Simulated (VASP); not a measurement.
# SnSO in VASP: a series of runs, part 2 of 2

VASP 6.6.1. Earlier steps stand in the parts before.

## 5. Relaxation of the atoms, PBE+D3(BJ) (biaxial strain +0.070, atoms relaxed)

INCAR

```
SYSTEM = SnSO
PREC = Accurate
ENCUT = 520
EDIFF = 1E-6
ISMEAR = 0
SIGMA = 0.02
LREAL = .False.
LASPH = .True.
NELM = 100
ALGO = Normal
ISIF = 2
LWAVE = .False.
LCHARG = .False.
LDIPOL = .True.
IDIPOL = 3
DIPOL = 0.5 0.5 0.500
GGA = PE
IVDW = 12
IBRION = 2
NSW = 60
EDIFFG = -0.01
```

KPOINTS

```
regular mesh
0
Gamma
  9 9 1
  0 0 0
```

POSCAR

```
SnSO
1.0
    3.6808272345      0.0000000000      0.0000000000
   -1.8404136173      3.1876898921      0.0000000000
    0.0000000000      0.0000000000     32.0000000000
Sn O S
1 1 1
Direct
    0.0000000000      0.0000000000      0.5061539409
    0.3333333333      0.6666666667      0.5358593562
    0.6666666667      0.3333333333      0.4579867029
```

Potentials or basis: VASP PAW PBE potentials, release 64 (Sn_d, O, S).

The run is started by

```sh
$ cat potpaw_PBE.64/Sn_d/POTCAR potpaw_PBE.64/O/POTCAR potpaw_PBE.64/S/POTCAR > POTCAR
$ mpirun -np 1 vasp_std > vasp.out
```

OUTCAR:

```text
SYSTEM = SnSO
   PREC = Accurate
   ENCUT = 520
   EDIFF = 1E-6
   ISMEAR = 0
   LREAL = .False.
   LASPH = .True.
   NELM = 100
   ISIF = 2
   GGA = PE
   IVDW = 12
   IBRION = 2
   NSW = 60
   EDIFFG = -0.01
 IVDW          = 12

 ion  position               nearest neighbor table
   1  0.000  0.000  0.506-   2 2.33   2 2.33   2 2.33   3 2.63   3 2.63   3 2.63
   2  0.333  0.667  0.536-   1 2.33   1 2.33   1 2.33
   3  0.667  0.333  0.458-   1 2.63   1 2.63   1 2.63

  LATTYP: Found a hexagonal cell.
 ALAT       =     3.6808272345
 C/A-ratio  =     8.6936979003

  Lattice vectors:

 A1 = (   3.6808272345,   0.0000000000,   0.0000000000)
 A2 = (  -1.8404136173,   3.1876898921,   0.0000000000)
 A3 = (   0.0000000000,   0.0000000000,  32.0000000000)

Analysis of symmetry for initial positions (statically):
=====================================================================
 Subroutine PRICEL returns:
 Original cell was already a primitive cell.

 Routine SETGRP: Setting up the symmetry group for a
 hexagonal supercell.

[... 378 lines left out ...]
  -------------------------------------------------------------------------------------
  Total      -4.12348    -4.12348    -0.06661     0.00000    -0.00000     0.00000
  in kB     -17.59556   -17.59556    -0.28423     0.00000    -0.00000     0.00000
  external pressure =      -11.83 kB  Pullay stress =        0.00 kB
[... 24 lines left out ...]
--------------------------------------- Ionic step        7  -------------------------------------------

 number of electron      26.0000017 magnetization

 dipolmoment           0.000000      0.000000      0.002663 electrons x Angstroem

 Free energy of the ion-electron system (eV)
  ---------------------------------------------------
  ext. energy  EPLUGINS =         0.00000000
  ---------------------------------------------------
  free energy    TOTEN  =       -14.98025834 eV

  energy without entropy =      -14.98025834  energy(sigma->0) =      -14.98025834

 E-fermi :  -5.1840     XC(G=0):  -1.8167

 val. band max:       -5.3035303543   @ k =   0.0000   0.0000   0.0000
 cond. band min:      -4.0734058533   @ k =   0.0000   0.0000   0.0000
 fundamental gap:      1.2301245009
 Fermi energy:        -5.1839872765

 k-point     1 :       0.0000    0.0000    0.0000
  band No.  band energies     occupation
      1     -25.9473      2.00000
      2     -25.8680      2.00000
      3     -25.8680      2.00000
      4     -25.8114      2.00000
      5     -25.8114      2.00000
      6     -21.9777      2.00000
[... 219 lines left out ...]
      6     -21.2901      2.00000
[... 9 lines left out ...]
     16       1.5730      0.00000
     17       2.7385      0.00000

------------------------ aborting loop because EDIFF is reached ----------------------------------------

 vacuum level on the upper side and lower side of the slab       (xc-potential included)         0.012        -0.028

 Edisp (eV)   -0.46631

 E8    (eV) :    -0.2023

  FORCE on cell =-STRESS in cart. coord.  units (eV):
  Direction    XX          YY          ZZ          XY          YZ          ZX
  --------------------------------------------------------------------------------------
  -------------------------------------------------------------------------------------
  Total      -4.11753    -4.11753    -0.05128     0.00000    -0.00000     0.00000
  in kB     -17.57018   -17.57018    -0.21882     0.00000    -0.00000     0.00000
  external pressure =      -11.79 kB  Pullay stress =        0.00 kB
[... 18 lines left out ...]
  FREE ENERGIE OF THE ION-ELECTRON SYSTEM (eV)
  ---------------------------------------------------
  free  energy   TOTEN  =       -15.4465721297 eV

  energy  without entropy=      -15.4465721297  energy(sigma->0) =      -15.44657213

 reached required accuracy - stopping structural energy minimisation

 vacuum level on the upper side and lower side of the slab         1.679         1.637
```

Wall time 6.8 min (1 thread of Intel Xeon Platinum 8488C (Sapphire Rapids), shared host); peak memory 0.54 GiB.

Results:

```
Free energy                  : -15.4466 eV
Energy gained by relaxing    : 29.7 meV/atom
Ionic steps                  : 7
Largest force after relaxing : 0.009 eV/Å
Band gap on the k mesh       : 1.23 eV, direct
Dispersion energy per atom   : -0.155 eV
```

Forces on the atoms (eV/Å):
```
Sn   0.000  0.000  0.006
O    0.000  0.000 -0.009
S    0.000  0.000  0.003
```

The path:
```tsv
step	energy change (eV)	largest force (eV/Å)	pressure (GPa)
1	0.0000	0.9038	-1.82
2	-0.0534	0.5626	-1.58
3	-0.0795	0.4817	-1.23
4	-0.0889	0.0805	-1.17
5	-0.0891	0.0113	-1.18
6	-0.0891	0.0107	-1.18
7	-0.0891	0.0092	-1.18
```

Final structure:
```xyz
3
Lattice="3.6808 0.0000 0.0000 -1.8404 3.1877 0.0000 0.0000 0.0000 32.0000" Properties=species:S:1:pos:R:3 pbc="T T T"
Sn    0.0000    0.0000   16.2017
O     0.0000    2.1251   17.0388
S     1.8404    1.0626   14.7595
```

Caveat: spin-orbit coupling is left out, which moves the levels of the heavy elements.

## 6. Overview

| task | cell | gap on the mesh (eV) | largest force (eV/Å) |
| --- | --- | --- | --- |
| single point | P3m1, 109.32 Å³/atom | 0.81 | 0.07 |
| single point | P3m1, 109.33 Å³/atom | 0.82 | 0.06 |
| single point | biaxial strain +0.070, atoms relaxed | 1.22 | 0.04 |
| relaxation of the atoms | atoms relaxed from: biaxial strain +0.070, atoms relaxed | 1.23 | 0.01 |

Alike in all rows: level PBE+D3(BJ); potentials or basis VASP PAW PBE potentials, release 64 (Sn_d, O, S); no spin polarisation; k mesh 9 × 9 × 1; cutoff (eV) 520; smearing gaussian 0.02 eV.

Caveats: spin-orbit coupling is left out, which moves the levels of the heavy elements.

Absolute energies hang on the potentials; compare differences alone.
